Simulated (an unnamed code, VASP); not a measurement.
# One calculation of AsC, two programs

```
C As
1.0
     0.00000    2.22368    2.22368
     2.22368    0.00000    2.22368
     2.22368    2.22368    0.00000
C As
1 1
Direct
  0.00000 0.00000 0.00000
  0.50000 0.50000 0.50000
```

The cell was built by a generator and needn't be a form met in nature.

Alike in both runs: functional r2SCAN; k mesh 6 × 6 × 6; no spin polarisation.

The unnamed code relaxed the structure, and its values are those at the end. VASP's run is a single point on that final structure, the one shown.

|  | VASP | unnamed code |
| --- | --- | --- |
| version | VASP 6.6.1 | unnamed code |
| potentials or method | VASP PAW PBE potentials, release 64 (C, As) | PAW plane waves |
| plane-wave cutoff (eV) | 520 | 699 |
| occupations | fermi-dirac, width 0.1 eV | fermi-dirac |
| valence electrons in the cell | 9 | 19 |

```tsv
	VASP	unnamed code	unnamed code less VASP
gap on the k mesh at the Fermi level (eV)	none	none	-
pressure (GPa)	0.2	0.0	-0.19
```

A gap of «none» marks a metal or a gap that the smearing closes. The two sets of potentials don't hold the same shells in valence.

Caveats: the k mesh is coarse (spacing up to 0.41 Å⁻¹), so the values aren't converged; the PAW data sets were made with another functional, which shifts forces and pressure a little (VASP).

Run times:

|  | unnamed code | VASP |
| --- | --- | --- |
| wall time | 15 s | not given |
| run on | 1 thread | 1 core |
| processor | Arm Neoverse V1 | Intel Xeon 6975P-C (Granite Rapids) |
| launch command | `dft run input.yaml --threads 1 --pin off --max-ram 2560MiB --backend cpu --events-out ev --progress --plain --runs-dir out` | `mpirun -np 1 vasp_std > vasp.out` |

Each time is that of a single run on a host shared with other jobs, which can slow it. The unnamed code's time covers its whole relaxation, of 7 steps. The unnamed code was a development build.
